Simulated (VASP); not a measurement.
Input of a VASP 6.6.1 run:

The input POSCAR:

```
BeZnSe2
1.0
    1.9151172175      1.1056934410      6.2815836757
   -1.9151172175      1.1056934410      6.2815836757
    0.0000000000     -2.2113868820      6.2815836757
Be Zn Se
1 1 2
Direct
    0.9997424208     -0.0002575792     -0.0002575792
    0.4988192232      0.4988192232      0.4988192232
    0.3695082266      0.3695082266      0.3695082266
    0.8819301295      0.8819301295      0.8819301295
```

Contents of INCAR.step1:

```
  ALGO = Normal
  EDIFF = 1E-5
  ENCUT = 520
  GGA = PE
  ISIF = 2
  ISMEAR = 0
  LASPH = T
  LCHARG = F
  LREAL = F
  LWAVE = T
  NBANDS = 21
  NELM = 100
  PREC = Accurate
  SIGMA = 0.01
```

The input INCAR.step2:

```
  ALGO = Normal
  EDIFF = 1E-6
  ENCUT = 520
  GGA = PE
  HFSCREEN = 0.2079
  ISIF = 2
  ISMEAR = 0
  ISTART = 1
  LASPH = T
  LCHARG = F
  LHFCALC = T
  LREAL = F
  LWAVE = F
  NBANDS = 21
  NELM = 100
  PREC = Accurate
  PRECFOCK = Normal
  SIGMA = 0.01
```

The input KPOINTS:

```
k-points
0
Gamma
  4 4 4
```

Potentials or basis: VASP PAW PBE potentials, release 64 (Be, Zn, Se).

Run with:

```sh
$ cat potpaw_PBE.64/Be/POTCAR potpaw_PBE.64/Zn/POTCAR potpaw_PBE.64/Se/POTCAR > POTCAR
$ cp INCAR.step1 INCAR
$ mpirun -np 1 vasp_std > vasp.out
$ cp INCAR.step2 INCAR
$ mpirun -np 1 vasp_std > vasp.out
```

(1) Predict the band gap on the k mesh.

(2) Estimate the largest force.

(3) Estimate the pressure.

Results:

(1) 3.36 eV, indirect (least direct gap 3.41 eV).

(2) 0.175 eV/Å.

(3) 0.6 GPa.

Caveat: the k mesh is coarse (spacing up to 0.48 Å⁻¹), so the values aren't converged, least of all with exact exchange; the PAW data sets were made with another functional, which shifts forces and pressure a little.

The HSE06 single point behind this (4 atoms in its input) took 55 min on one MPI rank of Intel Xeon 6975P-C (Granite Rapids). The host was shared, so the time is rough.
